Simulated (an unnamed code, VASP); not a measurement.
**One calculation of InW, two programs**

```
In W
1.0
     3.31967    0.00000    0.00000
     0.00000    3.31967    0.00000
     0.00000    0.00000    3.31967
In W
1 1
Direct
  0.00000 0.00000 0.00000
  0.50000 0.50000 0.50000
```

Alike in both runs: task relaxation of cell and atoms; functional PBE; k mesh 16 × 16 × 16; occupations gaussian, width 0.1 eV; no spin polarisation.

```csv
,VASP,unnamed code
version,VASP 6.6.1,unnamed code
potentials or method,"VASP PAW PBE potentials, release 64 (In_d, W_sv)","scalar-relativistic, plane waves, PAW"
plane-wave cutoff (eV),600,420
valence electrons in the cell,27,27
```

```csv
,VASP,unnamed code,unnamed code less VASP
"gap on the k mesh at the Fermi level, each at its own relaxed structure (eV)",none,none,-
relaxed volume (Å³/atom),18.28,18.26,-0.021
relaxed cell length with the largest relative difference (Å),3.319,3.318,-0.0012
```

A gap of «none» marks a metal or a gap that the smearing closes.

The runs have no spin-orbit coupling, so splittings on W are missing.

Time and hardware:

|  | VASP | unnamed code |
| --- | --- | --- |
| wall time | not given | 10 s |
| run on | 1 core | 1 thread |
| processor | Intel Xeon 6975P-C (Granite Rapids) | not recorded |
| launch command | `mpirun -np 1 vasp_std > vasp.out` | `dft run input.yaml --threads 1 --pin off --max-ram 2560MiB --backend cpu --events-out ev --progress --plain --runs-dir out` |

Each run was timed once on a shared host, so it is rough. The unnamed code's time covers its whole relaxation, of 4 steps. The unnamed code was a development build. These times show the scale of the cost.
